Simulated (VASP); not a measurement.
# InBi3Se6 (Fm-3m) in VASP: a series of runs, part 2 of 2

VASP 6.6.1. The steps go on from the part before.

## (3) Single point, r2SCAN+rVV10

This run uses another cell than the first one, of 29.12 Å³/atom.

POSCAR reads:

```
InBi3Se6
1.0
    0.0000000000      5.2610464375      5.2610464375
    5.2610464375      0.0000000000      5.2610464375
    5.2610464375      5.2610464375      0.0000000000
In Bi Se
1 3 6
Direct
    0.0000000000      0.0000000000      0.0000000000
    0.2500000000      0.2500000000      0.2500000000
    0.7500000000      0.7500000000      0.7500000000
    0.5000000000      0.5000000000      0.5000000000
    0.7548984666      0.2451015334      0.2451015334
    0.2451015334      0.7548984666      0.7548984666
    0.2451015334      0.7548984666      0.2451015334
    0.7548984666      0.2451015334      0.7548984666
    0.2451015334      0.2451015334      0.7548984666
    0.7548984666      0.7548984666      0.2451015334
```

INCAR.step1 reads:

```
SYSTEM = InBi3Se6
PREC = Accurate ; ENCUT = 550
ISMEAR = -1 ; SIGMA = 0.03
LREAL = .FALSE. ; LASPH = .TRUE.
NELM = 120 ; NBANDS = 58
GGA = PE ; ALGO = Normal
EDIFF = 1E-5 ; LWAVE = .TRUE.
LCHARG = .FALSE. ; GGA_COMPAT = .FALSE.
```

INCAR.step2 reads:

```
SYSTEM = InBi3Se6
PREC = Accurate ; ENCUT = 550
EDIFF = 1E-6 ; ISMEAR = -1
SIGMA = 0.03 ; LREAL = .FALSE.
LASPH = .TRUE. ; NELM = 120
ALGO = Normal ; ISIF = 2
LWAVE = .FALSE. ; LCHARG = .FALSE.
METAGGA = R2SCAN ; LMIXTAU = .TRUE.
LUSE_VDW = .TRUE. ; IVDW_NL = 2
BPARAM = 11.95 ; CPARAM = 0.0093
NBANDS = 58 ; ISTART = 1
GGA_COMPAT = .FALSE.
```

KPOINTS reads:

```
regular mesh
0
G
  4 4 4
  0 0 0
```

Potentials or basis: VASP PAW PBE potentials, release 64 (In_d, Bi_d, Se).

The run is started by

```
$ cat potpaw_PBE.64/In_d/POTCAR potpaw_PBE.64/Bi_d/POTCAR potpaw_PBE.64/Se/POTCAR > POTCAR
$ cp INCAR.step1 INCAR
$ mpirun -np 1 vasp_std > vasp.out
$ cp INCAR.step2 INCAR
$ mpirun -np 1 vasp_std > vasp.out
```

OUTCAR:

```text
SYSTEM = InBi3Se6
   PREC = Accurate
   ENCUT = 550
   EDIFF = 1E-6
   ISMEAR = -1
   LREAL = .FALSE.
   LASPH = .TRUE.
   NELM = 120
   ISIF = 2
   METAGGA = R2SCAN
   IVDW_NL = 2
   BPARAM = 11.95
   ISTART = 1

 ion  position               nearest neighbor table
   1  0.000  0.000  0.000-   5 2.58   6 2.58   7 2.58   8 2.58   9 2.58  10 2.58
   2  0.250  0.250  0.250-
   3  0.750  0.750  0.750-
   4  0.500  0.500  0.500-   5 2.68   6 2.68   7 2.68   8 2.68   9 2.68  10 2.68
   5  0.755  0.245  0.245-   1 2.58   4 2.68
   6  0.245  0.755  0.755-   1 2.58   4 2.68
   7  0.245  0.755  0.245-   1 2.58   4 2.68
   8  0.755  0.245  0.755-   1 2.58   4 2.68
   9  0.245  0.245  0.755-   1 2.58   4 2.68
  10  0.755  0.755  0.245-   1 2.58   4 2.68

  LATTYP: Found a face centered cubic cell.
 ALAT       =    10.5220928750

  Lattice vectors:

 A1 = (   0.0000000000,   5.2610464375,   5.2610464375)
 A2 = (   5.2610464375,   0.0000000000,   5.2610464375)
 A3 = (   5.2610464375,   5.2610464375,   0.0000000000)

Analysis of symmetry for initial positions (statically):
=====================================================================
 Subroutine PRICEL returns:
 Original cell was already a primitive cell.

 Routine SETGRP: Setting up the symmetry group for a
 face centered cubic supercell.

 Subroutine GETGRP returns: Found 48 space group operations
 (whereof 48 operations were pure point group operations)
 out of a pool of 48 trial point group operations.

The static configuration has the point symmetry O_h .

Analysis of symmetry for dynamics (positions and initial velocities):
=====================================================================
 Subroutine PRICEL returns:
 Original cell was already a primitive cell.

 Routine SETGRP: Setting up the symmetry group for a
[... 130 lines left out ...]
   METAGGA = R2SCAN    functional components
   LHFCALC =     F    Hartree Fock is set to
   AEXX    =    0.0000 exact exchange contribution
   IVDW_NL    =     2    kernel type
   BPARAM     =11.9500
   IVDW    =     0    specifies the selected vdW correction
   LEPSILON=     F    determine dielectric tensor
   LRPA    =     F    only Hartree local field effects (RPA)
 non-spin polarized calculation
  energy-cutoff  :      550.00
  volume of cell :      291.24
 maximum number of plane-waves:      8609
 NGX is ok and might be reduce to    60
   NGX = 29   NGY = 29   NGZ = 29

 number of electron      94.0000009 magnetization

 Free energy of the ion-electron system (eV)
  ---------------------------------------------------
  ext. energy  EPLUGINS =         0.00000000
  ---------------------------------------------------
  free energy    TOTEN  =      -278.76977771 eV

  energy without entropy =     -278.74560668  energy(sigma->0) =     -278.75769219

 E-fermi :   4.0184     XC(G=0):  -9.8850

 val. band max:        4.0083967357   @ k =   0.5000   0.0000   0.0000
 cond. band min:       4.0361272761   @ k =   0.5000   0.2500   0.0000
 fundamental gap:      0.0277305404
 Fermi energy:         4.0183716568

 k-point     1 :       0.0000    0.0000    0.0000
  band No.  band energies     occupation
      1     -20.4785      2.00000
      2     -20.4785      2.00000
      3     -20.4769      2.00000
      4     -20.4769      2.00000
      5     -20.4766      2.00000
      6     -20.4766      2.00000
[... 477 lines left out ...]
     57      10.2978      0.00000
     58      11.2020      0.00000

------------------------ aborting loop because EDIFF is reached ----------------------------------------

  FORCE on cell =-STRESS in cart. coord.  units (eV):
  Direction    XX          YY          ZZ          XY          YZ          ZX
  --------------------------------------------------------------------------------------
  -------------------------------------------------------------------------------------
  Total        0.3293920      0.3293920      0.3293920      0.0000000     -0.0000000      0.0000000
  in kB        1.8120793      1.8120793      1.8120793      0.0000000     -0.0000000      0.0000000
  external PRESSURE =       1.8120793 kB  Pullay stress =       0.0000000 kB

 VOLUME and BASIS-vectors are now :
 -----------------------------------------------------------------------------
  energy-cutoff  :      550.00
  volume of cell :      291.24
      direct lattice vectors                 reciprocal lattice vectors
     0.000000000  5.261046438  5.261046438    -0.095038127  0.095038127  0.095038127
     5.261046438  0.000000000  5.261046438     0.095038127 -0.095038127  0.095038127
     5.261046438  5.261046438  0.000000000     0.095038127  0.095038127 -0.095038127

 POSITION                                       TOTAL-FORCE (eV/Angst)
 -----------------------------------------------------------------------------------
      0.00000      0.00000      0.00000         0.000000      0.000000      0.000000
      2.63052      2.63052      2.63052        -0.000000     -0.000000      0.000000
      7.89157      7.89157      7.89157         0.000000      0.000000      0.000000
      5.26105      5.26105      5.26105         0.000000      0.000000      0.000000
      2.57898      5.26105      5.26105         0.006294      0.000000      0.000000
      7.94311      5.26105      5.26105        -0.006294      0.000000      0.000000
      5.26105      2.57898      5.26105         0.000000      0.006294      0.000000
      5.26105      7.94311      5.26105         0.000000     -0.006294      0.000000
      5.26105      5.26105      2.57898         0.000000      0.000000      0.006294
      5.26105      5.26105      7.94311         0.000000      0.000000     -0.006294
 -----------------------------------------------------------------------------------
    total drift:                               -0.000000      0.000000      0.000000

  FREE ENERGIE OF THE ION-ELECTRON SYSTEM (eV)
  ---------------------------------------------------
  free  energy   TOTEN  =      -278.7697777073 eV

  energy  without entropy=     -278.7456066785  energy(sigma->0) =     -278.75769219
```

OUTCAR.step1:

```text
SYSTEM = InBi3Se6
   PREC = Accurate
   ENCUT = 550
   ISMEAR = -1
   LREAL = .FALSE.
   LASPH = .TRUE.
[... 721 lines left out ...]
      5.26105      7.94311      5.26105         0.000000      0.008152      0.000000
      5.26105      5.26105      2.57898         0.000000      0.000000     -0.008152
      5.26105      5.26105      7.94311         0.000000      0.000000      0.008152
 -----------------------------------------------------------------------------------
    total drift:                               -0.000000      0.000000      0.000000

  FREE ENERGIE OF THE ION-ELECTRON SYSTEM (eV)
  ---------------------------------------------------
  free  energy   TOTEN  =       -32.1029982870 eV

  energy  without entropy=      -32.0723020832  energy(sigma->0) =      -32.08765019
```

OSZICAR.step1:

```text
N       E                     dE             d eps       ncg     rms          rms(c)
DAV:   1     0.105422693485E+04    0.10542E+04   -0.43716E+04   928   0.176E+03
DAV:   2     0.131623222595E+03   -0.92260E+03   -0.89605E+03   936   0.463E+02
DAV:   3    -0.234813083664E+02   -0.15510E+03   -0.14589E+03  1094   0.199E+02
DAV:   4    -0.355347286037E+02   -0.12053E+02   -0.11548E+02  1094   0.533E+01
DAV:   5    -0.360926202033E+02   -0.55789E+00   -0.55548E+00  1320   0.118E+01    0.107E+01
DAV:   6    -0.321823273338E+02    0.39103E+01   -0.78187E+00  1048   0.141E+01    0.512E+00
DAV:   7    -0.321317765334E+02    0.50551E-01   -0.12492E+00  1064   0.420E+00    0.333E+00
DAV:   8    -0.321182914907E+02    0.13485E-01   -0.14318E-01  1136   0.210E+00    0.860E-01
DAV:   9    -0.321052794059E+02    0.13012E-01   -0.52431E-02  1174   0.122E+00    0.286E-01
DAV:  10    -0.321030186937E+02    0.22607E-02   -0.82586E-03  1006   0.404E-01    0.128E-01
DAV:  11    -0.321029884239E+02    0.30270E-04   -0.10903E-03  1230   0.149E-01    0.222E-02
DAV:  12    -0.321030014659E+02   -0.13042E-04   -0.13294E-04  1070   0.587E-02    0.126E-02
DAV:  13    -0.321029982870E+02    0.31789E-05   -0.97571E-06   600   0.141E-02
   1 F= -.32102998E+02 E0= -.32087650E+02  d E =-.306962E-01
```

Wall time 14 min (1 thread of Oxide Virtual Turin-like, shared host); peak memory 1.3 GiB.

Results:

| Item | Value |
| --- | --- |
| Free energy | -278.7698 eV |
| Pressure | 0.2 GPa |
| Largest force | 0.006 eV/Å |
| Band gap on the k mesh | zero (bands 47 and 48 overlap by 0.65 eV) |

Forces in eV/Å, atoms in the order of the input:
```
In   0.000  0.000  0.000
Bi   0.000  0.000  0.000
Bi   0.000  0.000  0.000
Bi   0.000  0.000  0.000
Se   0.006  0.000  0.000
Se  -0.006  0.000  0.000
Se   0.000  0.006  0.000
Se   0.000 -0.006  0.000
Se   0.000  0.000  0.006
Se   0.000  0.000 -0.006
```

Levels at points of the mesh, in eV from the Fermi level:
| k point | band 45 | band 46 | band 47 | band 48 | band 49 | band 50 |
| --- | --- | --- | --- | --- | --- | --- |
| (0.00, 0.00, 0.00) | 0.16 | 0.16 | 0.16 | 1.77 | 1.77 | 1.77 |
| (0.50, 0.00, 0.00) | -0.70 | -0.57 | -0.51 | -0.49 | -0.01 | 0.82 |
| (0.50, 0.50, 0.00) | -0.75 | -0.66 | -0.36 | 0.14 | 0.89 | 0.99 |

Caveat: the PAW data sets were made with another functional, which shifts forces and pressure a little; spin-orbit coupling is left out, which moves the levels of the heavy elements.

## (4) Relaxation of cell and atoms, PBEsol

This run uses another cell than the first one, of 29.22 Å³/atom.

INCAR reads:

```
PREC = Accurate
ENCUT = 500
EDIFF = 1E-7
ISMEAR = -1
SIGMA = 0.03
LREAL = False
LASPH = True
NELM = 120
ALGO = Normal
ISIF = 3
LWAVE = False
LCHARG = False
GGA = PS
IBRION = 2
NSW = 100
EDIFFG = -0.01
GGA_COMPAT = False
NELMIN = 4
```

KPOINTS reads:

```
Automatic mesh
0
Gamma
  4 4 4
```

POSCAR reads:

```
InBi3Se6
1.0
    0.0000000000      5.2668337500      5.2668337500
    5.2668337500      0.0000000000      5.2668337500
    5.2668337500      5.2668337500      0.0000000000
In Bi Se
1 3 6
Direct
    0.0000000000      0.0000000000      0.0000000000
    0.2500000000      0.2500000000      0.2500000000
    0.7500000000      0.7500000000      0.7500000000
    0.5000000000      0.5000000000      0.5000000000
    0.7473093100      0.2526906900      0.2526906900
    0.2526906900      0.7473093100      0.7473093100
    0.2526906900      0.7473093100      0.2526906900
    0.7473093100      0.2526906900      0.7473093100
    0.2526906900      0.2526906900      0.7473093100
    0.7473093100      0.7473093100      0.2526906900
```

The run is started by

```
$ cat potpaw_PBE.64/In_d/POTCAR potpaw_PBE.64/Bi_d/POTCAR potpaw_PBE.64/Se/POTCAR > POTCAR
$ mpirun -np 1 vasp_std > vasp.out
```

Run time: 12 min. Hardware: 1 thread of Oxide Virtual Turin-like, shared host; peak memory 0.45 GiB.

Results (log left out):

```
Free energy                           : -35.8617 eV
Relaxed volume                        : 28.80 Å³/atom
Relaxed cell                          : a = 7.412 Å, b = 7.412 Å, c = 7.412 Å, α = 60.00°, β = 60.00°, γ = 60.00°
Space group after relaxing (to 0.1 Å) : Fm-3m (No. 225)
Energy gained by relaxing             : 35.5 meV/atom
Ionic steps                           : 7
Pressure after relaxing               : 0.0 GPa
Largest force after relaxing          : 0.003 eV/Å
Band gap on the k mesh                : zero (bands 47 and 48 overlap by 0.65 eV)
```

Forces in eV/Å, atoms in the order of the input:
```
In   0.000  0.000  0.000
Bi   0.000  0.000  0.000
Bi   0.000  0.000  0.000
Bi   0.000  0.000  0.000
Se  -0.003  0.000  0.000
Se   0.003  0.000  0.000
Se   0.000 -0.003  0.000
Se   0.000  0.003  0.000
Se   0.000  0.000 -0.003
Se   0.000  0.000  0.003
```

The path:
| step | energy change (eV) | largest force (eV/Å) | pressure (GPa) | volume (Å³) |
| --- | --- | --- | --- | --- |
| 1 | 0.0000 | 1.3936 | -0.39 | 292.20 |
| 2 | -0.3432 | 0.2592 | -0.24 | 289.21 |
| 3 | -0.3552 | 0.0093 | -0.10 | 288.55 |
| 4 | -0.3550 | 0.0205 | -0.12 | 288.62 |
| 5 | -0.3552 | 0.0216 | 0.04 | 287.74 |
| 6 | -0.3553 | 0.0213 | 0.00 | 287.98 |
| 7 | -0.3553 | 0.0031 | 0.00 | 287.97 |

Final structure:
```
In Bi Se
1.0
     0.00000    5.24131    5.24131
     5.24131    0.00000    5.24131
     5.24131    5.24131    0.00000
In Bi Se
1 3 6
Direct
  0.00000 0.00000 0.00000
  0.25000 0.25000 0.25000
  0.75000 0.75000 0.75000
  0.50000 0.50000 0.50000
  0.75505 0.24495 0.24495
  0.24495 0.75505 0.75505
  0.24495 0.75505 0.24495
  0.75505 0.24495 0.75505
  0.24495 0.24495 0.75505
  0.75505 0.75505 0.24495
```

Levels at points of the mesh, in eV from the Fermi level:
| k point | band 44 | band 45 | band 46 | band 47 | band 48 | band 49 |
| --- | --- | --- | --- | --- | --- | --- |
| (0.00, 0.00, 0.00) | -0.62 | 0.25 | 0.25 | 0.25 | 1.78 | 1.78 |
| (0.50, 0.00, 0.00) | -0.62 | -0.62 | -0.55 | -0.49 | -0.41 | -0.06 |
| (0.50, 0.50, 0.00) | -0.90 | -0.70 | -0.65 | -0.36 | 0.23 | 0.85 |

Caveat: the PAW data sets were made with another functional, which shifts forces and pressure a little; spin-orbit coupling is left out, which moves the levels of the heavy elements.

## (5) The runs side by side

```tsv
task	level	cell	cutoff (eV)	gap on the mesh (eV)	pressure (GPa)
single point	PBEsol	a = 7.410 Å, angles 60.0°, 10 atoms, atomic positions A	500	none	0.0
single point	r2SCAN+rVV10	a = 7.440 Å, angles 60.0°, 10 atoms, atomic positions B	550	none	0.2
relaxation of cell and atoms	PBEsol	relaxed from a = 7.448 Å, angles 60.0°, 10 atoms, atomic positions C	500	none	0.0
```

Alike in all rows: potentials or basis VASP PAW PBE potentials, release 64 (In_d, Bi_d, Se); no spin polarisation; k mesh 4 × 4 × 4; smearing fermi-dirac 0.03 eV.

Caveats: the PAW data sets were made with another functional, which shifts forces and pressure a little; spin-orbit coupling is left out, which moves the levels of the heavy elements.

Total energies depend on the potentials used, so only differences within one code and one set of settings carry meaning.

The gap in the log of VASP goes by the Fermi energy; the results here count the filled bands.